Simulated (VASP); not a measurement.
Level of theory: PBEsol GGA, VASP's PBE PAW potentials (set 64) (plane waves; VASP).

The input files of a VASP run:

**KPOINTS**
```
Automatic mesh
0
Gamma
3 3 5
0 0 0
```

INCAR:
```
SYSTEM = HgO
PREC = Accurate; ENCUT = 400; LREAL = F
LASPH = T
EDIFF = 1E-6; NELM = 100; ALGO = Normal
LMAXMIX = 6
ISMEAR = 0; SIGMA = 0.01
GGA = PS
ISIF = 2
LWAVE = F; LCHARG = F
```

**POSCAR**
```
HgO
1
    6.8447130000     0.0000000000     0.0000000000
    0.0000000000     5.6877350000     0.0000000000
    0.0000000000     0.0000000000     3.6646790000
Hg O
4 4
Direct
  0.6103230000   0.7538650000   0.7558570000
  0.3912940000   0.2452590000   0.2480860000
  0.8769910000   0.2566070000   0.2407700000
  0.1192440000   0.7561950000   0.7334090000
  0.8647410000   0.7524220000   0.0874300000
  0.1386130000   0.2470420000   0.9159810000
  0.6445020000   0.2494440000   0.5893760000
  0.3542920000   0.7391670000   0.4290900000
```

POTCAR, in this order: Hg O (PBE.64 set). Program: vasp_std.

Q: What will the output report for the number of irreducible k-points (NKPTS), largest plane-wave count, number of space-group operations, FFT grid (NGX, NGY, NGZ)?

A: 
- number of irreducible k-points (NKPTS): 23
- largest plane-wave count: 2608
- number of space-group operations: 1
- FFT grid (NGX, NGY, NGZ): 48 × 40 × 24

The structure comes from a computed database's HgO entry (Pnma); how it stands against other phases isn't given here. The cell was not relaxed at this level, atoms are displaced from their ideal sites.
